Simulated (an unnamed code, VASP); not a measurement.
# Cross-check of TiClO (TiClO monolayer) between VASP and the unnamed code, part 2 of 3

Wanted: the spread between two codes on one cell, functional and k mesh. The cell is taken from a series of runs on this material, whose earlier steps may have relaxed, scaled, displaced or heated it; both programs get it as it stands.

VASP 6.6.1 and the unnamed code.

So far: The structure; the unnamed code: single point, PBEsol, DFT+U, pair 1.

### Step 3. VASP: single point, PBEsol, DFT+U, pair 1

Level of this step: PBEsol, DFT+U (Ti d 2.1 eV), spin-polarised from a ferromagnetic start; plane waves and PAW (Ti_sv, Cl, O) (VASP).

The same cell, functional, mesh and smearing now go to VASP, with its own data sets.

Lines of VASP's logs that name or quote its potential files are left out.

INCAR reads:

```
SYSTEM = TiClO
PREC = Accurate
ENCUT = 520
EDIFF = 1E-06
NELM = 200
ISMEAR = -1
SIGMA = 0.04
LREAL = .FALSE.
ALGO = Normal
GGA = PS
NBANDS = 70
ISPIN = 2
MAGMOM = 0.68 0.68 0.68 0.68 -0 -0 -0 -0 -0.03 -0.03 -0.03 -0.03
LDAU = .TRUE.
LDAUTYPE = 2
LDAUL = 2 -1 -1
LDAUU = 2.1 0 0
LDAUJ = 0 0 0
LDAUPRINT = 1
LASPH = .TRUE.
LMAXMIX = 4
LORBIT = 11
LWAVE = .FALSE.
LCHARG = .FALSE.
ISIF = 2
GGA_COMPAT = .FALSE.
KPAR = 2
```

POSCAR reads:

```
TiClO
1.0
    7.1656000000      0.0000000000      0.0000000000
    0.0000000000      3.7900000000      0.0000000000
    0.0000000000      0.0000000000     20.1392000000
Ti Cl O
4 4 4
Direct
    0.0000000000      0.5000000000      0.5486440000
    0.5000000000      0.5000000000      0.5486440000
    0.2500000000      0.0000000000      0.4513560000
    0.7500000000      0.0000000000      0.4513560000
    0.2500000000      0.5000000000      0.6275920000
    0.7500000000      0.5000000000      0.6275920000
    0.0000000000      0.0000000000      0.3724080000
    0.5000000000      0.0000000000      0.3724080000
    0.2500000000      0.5000000000      0.4740830000
    0.7500000000      0.5000000000      0.4740830000
    0.0000000000      0.0000000000      0.5259170000
    0.5000000000      0.0000000000      0.5259170000
```

KPOINTS reads:

```
Automatic mesh
0
Gamma
4 7 1
0 0 0
```

Potentials, in the order of the species: Ti_sv, Cl and O (PBE family, release 64).

Command:

```bash
> mpirun -np 2 vasp_std
```

Numbers of over 12 decimals in the logs are rounded to 6 here.

What it wrote:

```text
[banner, memory and clock lines left out]
running    2 mpi-ranks, on    1 nodes
 distrk:  each k-point on    1 cores,    2 groups
 distr:  one band on    1 cores,    1 groups

 POSCAR found type information on POSCAR TiClO
 POSCAR found :  3 types and      12 ions
|                                                                             |
|               ----> ADVICE to this user running VASP <----                  |
|                                                                             |
|     You enforced a specific xc type in the INCAR file but a different       |
|     [... a line on the potential file left out ...]
|     I HOPE YOU KNOW WHAT YOU ARE DOING!                                     |
|                                                                             |

 LDA part: xc-table for (Slater+PW92), standard interpolation
 POSCAR, INCAR and KPOINTS ok, starting setup
 FFT: planning ... GRIDC
 FFT: planning ... GRID_SOFT
 FFT: planning ... GRID
 WAVECAR not read
 entering main loop
       N       E                     dE             d eps       ncg     rms          rms(c)
DAV:   1     0.118243862405E+04    0.11824E+04   -0.46238E+04  3816   0.126E+03
DAV:   2     0.834764505279E+02   -0.10990E+04   -0.10616E+04  4294   0.368E+02
DAV:   3    -0.855567272471E+02   -0.16903E+03   -0.16729E+03  4410   0.147E+02
DAV:   4    -0.100746001021E+03   -0.15189E+02   -0.15104E+02  5448   0.420E+01
DAV:   5    -0.102211788620E+03   -0.14658E+01   -0.14647E+01  5080   0.926E+00    0.316E+01
DAV:   6    -0.833555476841E+02    0.18856E+02   -0.91185E+01  5018   0.555E+01    0.138E+01
DAV:   7    -0.840733719425E+02   -0.71782E+00   -0.14980E+01  4420   0.178E+01    0.966E+00
DAV:   8    -0.844828590605E+02   -0.40949E+00   -0.19592E+00  4156   0.546E+00    0.563E+00
DAV:   9    -0.844382922033E+02    0.44567E-01   -0.34185E-01  4258   0.371E+00    0.213E+00
DAV:  10    -0.844482480079E+02   -0.99558E-02   -0.99545E-02  4448   0.154E+00    0.116E+00
DAV:  11    -0.845024329015E+02   -0.54185E-01   -0.25768E-02  4250   0.780E-01    0.477E-01
DAV:  12    -0.845803340302E+02   -0.77901E-01   -0.14454E-02  4348   0.385E-01    0.345E-01
DAV:  13    -0.846500660310E+02   -0.69732E-01   -0.98457E-03  4098   0.279E-01    0.243E-01
DAV:  14    -0.847055476774E+02   -0.55482E-01   -0.61180E-03  4364   0.169E-01    0.178E-01
[...]
DAV:  21    -0.848128784425E+02   -0.11394E-03   -0.84751E-06  3348   0.587E-03    0.216E-03
DAV:  22    -0.848129268342E+02   -0.48392E-04   -0.23240E-06  3400   0.334E-03    0.109E-03
DAV:  23    -0.848129611673E+02   -0.34333E-04   -0.14097E-06  3226   0.225E-03    0.783E-04
DAV:  24    -0.848129780940E+02   -0.16927E-04   -0.53208E-07  2810   0.139E-03    0.441E-04
DAV:  25    -0.848129894316E+02   -0.11338E-04   -0.53056E-07  2766   0.117E-03    0.249E-04
DAV:  26    -0.848129933316E+02   -0.39000E-05   -0.15120E-07  2482   0.714E-04    0.123E-04
DAV:  27    -0.848129951878E+02   -0.18562E-05   -0.10659E-07  2394   0.546E-04    0.591E-05
DAV:  28    -0.848129960981E+02   -0.91034E-06   -0.74262E-08  2392   0.419E-04
   1 F= -.84812996E+02 E0= -.84812989E+02  d E =-.142232E-04  mag=     4.0000
```

From OUTCAR (step 3):

```text
ion  position               nearest neighbor table
   1  0.000  0.500  0.549-  11 1.95  11 1.95   9 2.34  10 2.34   5 2.40   6 2.40
   2  0.500  0.500  0.549-  12 1.95  12 1.95   9 2.34  10 2.34   5 2.40   6 2.40
   3  0.250  0.000  0.451-   9 1.95   9 1.95  12 2.34  11 2.34   7 2.40   8 2.40
   4  0.750  0.000  0.451-  10 1.95  10 1.95  12 2.34  11 2.34   7 2.40   8 2.40
   5  0.250  0.500  0.628-   1 2.40   2 2.40
   6  0.750  0.500  0.628-   1 2.40   2 2.40
   7  0.000  0.000  0.372-   3 2.40   4 2.40
   8  0.500  0.000  0.372-   3 2.40   4 2.40
   9  0.250  0.500  0.474-   3 1.95   3 1.95   1 2.34   2 2.34
  10  0.750  0.500  0.474-   4 1.95   4 1.95   1 2.34   2 2.34
  11  0.000  0.000  0.526-   1 1.95   1 1.95   4 2.34   3 2.34
  12  0.500  0.000  0.526-   2 1.95   2 1.95   4 2.34   3 2.34

  LATTYP: Found a simple orthorhombic cell.
 ALAT       =     3.7900000000
 B/A-ratio  =     1.8906596306
 C/A-ratio  =     5.3137730871

 Subroutine GETGRP returns: Found  8 space group operations
 (whereof  4 operations were pure point group operations)

The static configuration has the point symmetry C_2v.
 The point group associated with its full space group is D_2h.

 Found     12 irreducible k-points:

   k-points           NKPTS =     12   k-points in BZ     NKDIM =     12   number of bands    NBANDS=     70

   dimension x,y,z NGX =    54 NGY =   28 NGZ =  150
   dimension x,y,z NGXF=   108 NGYF=   56 NGZF=  300

   ENCUT  =  520.0 eV  38.22 Ry    6.18 a.u.  13.32  7.05 37.45*2*pi/ulx,y,z

   NELECT =     100.0000    total number of electrons

 k-points in reciprocal lattice and weights: Automatic mesh
   0.00000000  0.00000000  0.00000000       0.036
   0.25000000  0.00000000  0.00000000       0.071
   0.50000000  0.00000000  0.00000000       0.036
   0.00000000  0.14285714  0.00000000       0.071
   0.25000000  0.14285714  0.00000000       0.143
   0.50000000  0.14285714  0.00000000       0.071
   0.00000000  0.28571429  0.00000000       0.071
   0.25000000  0.28571429  0.00000000       0.143
   0.50000000  0.28571429  0.00000000       0.071
   0.00000000  0.42857143  0.00000000       0.071
   0.25000000  0.42857143  0.00000000       0.143
   0.50000000  0.42857143  0.00000000       0.071

atom =   1  type =  1  l = 2

 onsite density matrix

spin component  1

  0.0722 -0.0000  0.0000 -0.0000 -0.0000
 -0.0000  0.0931  0.0000 -0.0000  0.0000
  0.0000  0.0000  0.7257  0.0000 -0.2441
 -0.0000 -0.0000  0.0000  0.1335  0.0000
 -0.0000  0.0000 -0.2441  0.0000  0.3282

spin component  2

  0.0622  0.0000  0.0000  0.0000  0.0000
  0.0000  0.0775 -0.0000 -0.0000 -0.0000
  0.0000 -0.0000  0.0542 -0.0000  0.0619
  0.0000 -0.0000 -0.0000  0.1173  0.0000
  0.0000 -0.0000  0.0619  0.0000  0.1547

 occupancies and eigenvectors

  o =  0.0247  v =  0.0000  0.0000  0.0000  0.0000  0.0000  0.0000 -0.0000  0.9030  0.0000 -0.4297      0.0000  0.0000  0.0000  0.0000  0.0000  0.0000  0.0000  0.0000  0.0000  0.0000
  o =  0.0622  v =  0.0000  0.0000  0.0000  0.0000  0.0000  1.0000  0.0000  0.0000  0.0000  0.0000      0.0000  0.0000  0.0000  0.0000  0.0000  0.0000  0.0000  0.0000  0.0000  0.0000
  o =  0.0722  v =  1.0000  0.0000  0.0000  0.0000  0.0000  0.0000  0.0000  0.0000  0.0000  0.0000      0.0000  0.0000  0.0000  0.0000  0.0000  0.0000  0.0000  0.0000  0.0000  0.0000
  o =  0.0775  v =  0.0000  0.0000  0.0000  0.0000  0.0000  0.0000 -1.0000 -0.0000 -0.0000  0.0000      0.0000  0.0000  0.0000  0.0000  0.0000  0.0000  0.0000  0.0000  0.0000  0.0000
  o =  0.0931  v =  0.0000 -1.0000 -0.0000  0.0000  0.0000  0.0000  0.0000  0.0000  0.0000  0.0000      0.0000  0.0000  0.0000  0.0000  0.0000  0.0000  0.0000  0.0000  0.0000  0.0000
  o =  0.1173  v =  0.0000  0.0000  0.0000  0.0000  0.0000  0.0000  0.0000  0.0000 -1.0000  0.0000      0.0000  0.0000  0.0000  0.0000  0.0000  0.0000  0.0000  0.0000  0.0000  0.0000
  o =  0.1335  v =  0.0000  0.0000 -0.0000  1.0000 -0.0000  0.0000  0.0000  0.0000  0.0000  0.0000      0.0000  0.0000  0.0000  0.0000  0.0000  0.0000  0.0000  0.0000  0.0000  0.0000
  o =  0.1842  v =  0.0000  0.0000  0.0000  0.0000  0.0000  0.0000 -0.0000  0.4297 -0.0000  0.9030      0.0000  0.0000  0.0000  0.0000  0.0000  0.0000  0.0000  0.0000  0.0000  0.0000
  o =  0.2122  v =  0.0000  0.0000  0.4294  0.0000  0.9031  0.0000  0.0000  0.0000  0.0000  0.0000      0.0000  0.0000  0.0000  0.0000  0.0000  0.0000  0.0000  0.0000  0.0000  0.0000
  o =  0.8417  v =  0.0000  0.0000 -0.9031  0.0000  0.4294  0.0000  0.0000  0.0000  0.0000  0.0000      0.0000  0.0000  0.0000  0.0000  0.0000  0.0000  0.0000  0.0000  0.0000  0.0000

atom =   2  type =  1  l = 2

 onsite density matrix

spin component  1

  0.0722 -0.0000 -0.0000 -0.0000 -0.0000
 -0.0000  0.0931  0.0000  0.0000  0.0000
 -0.0000  0.0000  0.7257  0.0000 -0.2441
 -0.0000  0.0000  0.0000  0.1335  0.0000
 -0.0000  0.0000 -0.2441  0.0000  0.3282

spin component  2

  0.0622  0.0000  0.0000  0.0000  0.0000
  0.0000  0.0775 -0.0000 -0.0000 -0.0000
[...]
o =  0.1842  v =  0.0000  0.0000  0.0000  0.0000  0.0000  0.0000 -0.0000 -0.4297  0.0000 -0.9030      0.0000  0.0000  0.0000  0.0000  0.0000  0.0000  0.0000  0.0000  0.0000  0.0000
  o =  0.2122  v =  0.0000  0.0000  0.4294  0.0000  0.9031  0.0000  0.0000  0.0000  0.0000  0.0000      0.0000  0.0000  0.0000  0.0000  0.0000  0.0000  0.0000  0.0000  0.0000  0.0000
  o =  0.8417  v =  0.0000  0.0000 -0.9031 -0.0000  0.4294  0.0000  0.0000  0.0000  0.0000  0.0000      0.0000  0.0000  0.0000  0.0000  0.0000  0.0000  0.0000  0.0000  0.0000  0.0000

 average (electrostatic) potential at core
       1 -83.2666       2 -83.2666       3 -83.2666       4 -83.2666       5 -97.7893
       6 -97.7893       7 -97.7893       8 -97.7893       9 -77.5331      10 -77.5331
      11 -77.5331      12 -77.5331

 E-fermi :  -1.3182

 spin component 1
 k-point     1 :       0.0000    0.0000    0.0000
  band No.  band energies     occupation
    ...
     48      -4.5119      1.00000
     49      -2.2444      1.00000
     50      -2.0728      1.00000
     51      -1.7709      0.99999
     52      -1.7709      0.99999
     53      -0.9921      0.00029
     54      -0.4507      0.00000
     55      -0.4507      0.00000
     56      -0.1281      0.00000
     57       0.2634      0.00000
    ...

 k-point     2 :       0.2500    0.0000    0.0000
  band No.  band energies     occupation
    ...
     48      -4.6362      1.00000
     49      -2.1038      1.00000
     50      -1.9396      1.00000
     51      -1.7801      0.99999
     52      -1.7610      0.99998
     53      -0.9394      0.00008
     54      -0.5992      0.00000
     55      -0.3737      0.00000
     56      -0.1758      0.00000
     57       0.2762      0.00000
    ...

 k-point     3 :       0.5000    0.0000    0.0000
  band No.  band energies     occupation
    ...
     48      -4.7023      1.00000
     49      -1.8829      1.00000
     50      -1.8829      1.00000
     51      -1.7889      0.99999
     52      -1.7889      0.99999
     53      -0.7934      0.00000
     54      -0.7934      0.00000
     55      -0.2807      0.00000
     56      -0.2807      0.00000
     57       0.4357      0.00000
    ...

 k-point     4 :       0.0000    0.1429    0.0000
  band No.  band energies     occupation
    ...
     48      -4.5880      1.00000
     49      -2.2120      1.00000
     50      -2.0992      1.00000
     51      -1.7635      0.99999
     52      -1.7635      0.99999
     53      -0.6270      0.00000
     54      -0.4043      0.00000
     55      -0.4043      0.00000
     56      -0.0297      0.00000
     57       0.0167      0.00000
    ...

 k-point     5 :       0.2500    0.1429    0.0000
  band No.  band energies     occupation
    ...
     48      -4.5417      1.00000
     49      -2.0742      1.00000
     50      -1.9685      1.00000
     51      -1.7662      0.99999
     52      -1.7654      0.99999
     53      -0.6087      0.00000
     54      -0.4294      0.00000
     55      -0.3791      0.00000
     56      -0.1194      0.00000
     57      -0.0549      0.00000
    ...

 k-point     6 :       0.5000    0.1429    0.0000
  band No.  band energies     occupation
    ...
     48      -4.6059      1.00000
     49      -1.8616      1.00000
     50      -1.8616      1.00000
     51      -1.8054      0.99999
     52      -1.8054      0.99999
     53      -0.5356      0.00000
     54      -0.5356      0.00000
     55      -0.2724      0.00000
     56      -0.2724      0.00000
     57       0.0732      0.00000
    ...

  Total       -4.9186906     -1.2016058     -1.3638955      0.0000000      0.0000000      0.0000000
  in kB      -14.4087432     -3.5199673     -3.9953763      0.0000000      0.0000000      0.0000000
  external PRESSURE =      -7.3080289 kB  Pullay stress =       0.0000000 kB

  energy-cutoff  :      520.00
  volume of cell :      546.93
      direct lattice vectors                 reciprocal lattice vectors
     7.165600000  0.000000000  0.000000000     0.139555655  0.000000000  0.000000000
     0.000000000  3.790000000  0.000000000     0.000000000  0.263852243  0.000000000
     0.000000000  0.000000000 20.139200000     0.000000000  0.000000000  0.049654405

 POSITION                                       TOTAL-FORCE (eV/Angst)
 -----------------------------------------------------------------------------------
      0.00000      1.89500     11.04925         0.000000      0.000000     -0.677168
      3.58280      1.89500     11.04925        -0.000000      0.000000     -0.677168
      1.79140      0.00000      9.08995        -0.000000      0.000000      0.677168
      5.37420      0.00000      9.08995        -0.000000      0.000000      0.677168
      1.79140      1.89500     12.63920         0.000000      0.000000      0.274313
      5.37420      1.89500     12.63920         0.000000      0.000000      0.274313
      0.00000      0.00000      7.50000         0.000000     -0.000000     -0.274313
      3.58280      0.00000      7.50000         0.000000      0.000000     -0.274313
      1.79140      1.89500      9.54765         0.000000      0.000000      0.650406
      5.37420      1.89500      9.54765         0.000000      0.000000      0.650406
      0.00000      0.00000     10.59155         0.000000     -0.000000     -0.650406
      3.58280      0.00000     10.59155         0.000000      0.000000     -0.650406
 -----------------------------------------------------------------------------------
    total drift:                                0.000000      0.000000      0.000000

  FREE ENERGIE OF THE ION-ELECTRON SYSTEM (eV)
  ---------------------------------------------------
  free  energy   TOTEN  =       -84.8129960981 eV

  energy  without entropy=      -84.8129818749  energy(sigma->0) =      -84.81298899

 total charge
# of ion       s       p       d       tot
------------------------------------------
    1        2.170   6.171   1.796  10.137
    2        2.170   6.171   1.796  10.137
    3        2.170   6.171   1.796  10.137
    4        2.170   6.171   1.796  10.137
    5        1.589   3.537   0.000   5.125
    6        1.589   3.537   0.000   5.125
    7        1.589   3.537   0.000   5.125
    8        1.589   3.537   0.000   5.125
    9        1.558   3.480   0.000   5.038
   10        1.558   3.480   0.000   5.038
   11        1.558   3.480   0.000   5.038
   12        1.558   3.480   0.000   5.038
--------------------------------------------------
tot         21.267  52.749   7.183  81.199

 magnetization (x)
# of ion       s       p       d       tot
------------------------------------------
    1        0.009   0.007   0.882   0.898
    2        0.009   0.007   0.882   0.898
    3        0.009   0.007   0.882   0.898
    4        0.009   0.007   0.882   0.898
    5       -0.000  -0.010   0.000  -0.011
    6       -0.000  -0.010   0.000  -0.011
    7       -0.000  -0.010   0.000  -0.011
    8       -0.000  -0.010   0.000  -0.011
    9       -0.001  -0.024   0.000  -0.025
   10       -0.001  -0.024   0.000  -0.025
   11       -0.001  -0.024   0.000  -0.025
   12       -0.001  -0.024   0.000  -0.025
--------------------------------------------------
tot          0.029  -0.108   3.530   3.451

[... 6 further parts left out ...]
```

### Step 4. Side by side

Known differences besides the potentials themselves: VASP starts from the moments at which the unnamed code ended; U acts on the PAW sphere in VASP and on atomic orbitals in the unnamed code, so only states and trends compare; the cutoff is 420 eV in the unnamed code and 520 eV in VASP; the unnamed code makes its cores anew for this functional, VASP keeps those of its PBE data sets; site moments are counted in spheres of each program's own size. Total energies have different zeros and are not compared.

Compared:

| quantity | unnamed code | VASP | difference |
| --- | --- | --- | --- |
| total moment (μB) | 4.00 | 4.00 | 0.00 |
| moment on Ti1 (μB) | 0.68 | 0.90 | -0.22 |
| moment on Ti2 (μB) | 0.68 | 0.90 | -0.22 |
| moment on Ti3 (μB) | 0.68 | 0.90 | -0.22 |
| moment on Ti4 (μB) | 0.68 | 0.90 | -0.22 |

Where the cell holds vacuum, a pressure given here is an average over it and none of the material.

### Step 5. The unnamed code: single point, PBEsol, DFT+U, pair 2

A single point takes one fixed geometry, so differences don't come from the geometry; what else differs is listed under the comparison.

The cell is taken from a series of runs on this material, whose earlier steps may have relaxed, scaled, displaced or heated it; both programs get it as it stands.

input.yaml reads:

```yaml
crystal:
  lattice:
    - [7.1656, 0.0, 0.0]
    - [0.0, 3.79, 0.0]
    - [0.0, 0.0, 20.1392]
  atoms:
    - { symbol: Ti, position: [0.0, 0.5, 0.548644], spin: 1.0 }
    - { symbol: Ti, position: [0.5, 0.5, 0.548644], spin: -1.0 }
    - { symbol: Ti, position: [0.25, 0.0, 0.451356], spin: 1.0 }
    - { symbol: Ti, position: [0.75, 0.0, 0.451356], spin: -1.0 }
    - { symbol: Cl, position: [0.25, 0.5, 0.627592] }
    - { symbol: Cl, position: [0.75, 0.5, 0.627592] }
    - { symbol: O, position: [0.25, 0.5, 0.474083] }
    - { symbol: O, position: [0.75, 0.5, 0.474083] }
    - { symbol: O, position: [0.0, 0.0, 0.525917] }
    - { symbol: O, position: [0.5, 0.0, 0.525917] }
    - { symbol: Cl, position: [0.0, 0.0, 0.372408] }
    - { symbol: Cl, position: [0.5, 0.0, 0.372408] }
magnetization:
  spin_polarized: true
kpoints:
  mp_grid: { grid: [4, 7, 1] }
hamiltonian:
  xc: pbesol
  hubbard:
    sites:
      - { species: Ti, l: d, u_eff: 2.1 }
      - { site: 0, l: d, u_eff: 2.1, starting_ns: [{ spin: up, occupation_matrix: ti1_major }, { spin: down, occupation_matrix: ti1_minor }] }
      - { site: 1, l: d, u_eff: 2.1, starting_ns: [{ spin: up, occupation_matrix: ti1_minor }, { spin: down, occupation_matrix: ti1_major }] }
      - { site: 2, l: d, u_eff: 2.1, starting_ns: [{ spin: up, occupation_matrix: ti2_major }, { spin: down, occupation_matrix: ti2_minor }] }
      - { site: 3, l: d, u_eff: 2.1, starting_ns: [{ spin: up, occupation_matrix: ti2_minor }, { spin: down, occupation_matrix: ti2_major }] }
    projectors: ortho-atomic
    occupation_matrices:
      ti1_major:
        matrix:
          - [0.848, 0.0, 0.0, -0.28, 0.0]
          - [0.0, 0.199, 0.0, 0.0, 0.0]
          - [0.0, 0.0, 0.142, 0.0, 0.0]
          - [-0.28, 0.0, 0.0, 0.397, 0.0]
          - [0.0, 0.0, 0.0, 0.0, 0.127]
      ti1_minor:
        matrix:
          - [0.086, 0.0, 0.0, 0.067, 0.0]
          - [0.0, 0.179, 0.0, 0.0, 0.0]
          - [0.0, 0.0, 0.121, 0.0, 0.0]
          - [0.067, 0.0, 0.0, 0.199, 0.0]
          - [0.0, 0.0, 0.0, 0.0, 0.112]
      ti2_major:
        matrix:
          - [0.848, 0.0, 0.0, -0.28, 0.0]
          - [0.0, 0.199, 0.0, 0.0, 0.0]
          - [0.0, 0.0, 0.142, 0.0, 0.0]
          - [-0.28, 0.0, 0.0, 0.397, 0.0]
          - [0.0, 0.0, 0.0, 0.0, 0.127]
      ti2_minor:
        matrix:
          - [0.086, 0.0, 0.0, 0.067, 0.0]
          - [0.0, 0.179, 0.0, 0.0, 0.0]
          - [0.0, 0.0, 0.121, 0.0, 0.0]
          - [0.067, 0.0, 0.0, 0.199, 0.0]
          - [0.0, 0.0, 0.0, 0.0, 0.112]
scf:
  occupations: { method: fermi_dirac, width: 0.04 }
output:
  eigenvalues: true
```

Command:

```bash
> dft run input.yaml --threads 4 --pin off --max-ram 8192MiB --backend cpu --events-out ev --progress --plain --runs-dir out
```

What it wrote:

```text
[...]
Crystal: 12 atoms, lattice volume = 546.933 Å³
Basis set: ecut = 420 eV, 10729 PW (Γ)
Bands: 64, of which v1, the nominal top of the filled ones, is band 50 counted from 1 (49 counted from 0)
Symmetry: 4 space group operations
[...]
k-points: 12 of 28
[...]
Starting moments: Σ|m| = 4 μB on 4 of 12 sites
[...]
k-point 1 ↑: bands = [... 46 lower, -3.5954, -3.5564, -1.3603, -1.3113, 0.4338, 0.6715, 0.8640, 1.0054, ... 10 higher]
  k-point 2 ↑: bands = [... 46 lower, -3.7519, -3.4461, -1.3927, -1.3668, 0.7913, 0.7995, 1.0338, 1.0919, ... 10 higher]
  k-point 11 ↓: bands = [... 46 lower, -3.8765, -3.8686, -1.2882, -1.2716, 1.0337, 1.0970, 1.3399, 1.3903, ... 10 higher]
Occupation matrices written to <dir>
[key lines of the parts left out:]
SCF converged after 15 iterations
Magnetization: 0.0000 μB (50.0000 up, 50.0000 down)
Free energy (F): -16393.775659 eV
Fermi energy:    -0.487023 eV
```

Run time: 12 s. Hardware: 4 threads of Arm Neoverse V1, shared host; peak memory 1.7 GiB.

(Part 2 of 3 ends here.)

[Lines on the potential files, build, host, timing and source positions are cut from VASP's logs without a mark.]

[Logs are printed without paths, hosts, clocks, repeated set-up lines and the standing remarks that a program may print on its own settings, such as how far it seeks lower states.]

[Hosts, paths, dates, database ids (printed as entryN), source tags and the programs' standing remarks are cut or masked in the printed files.]

[VASP runs that did not converge can be left out without a line of their own.]
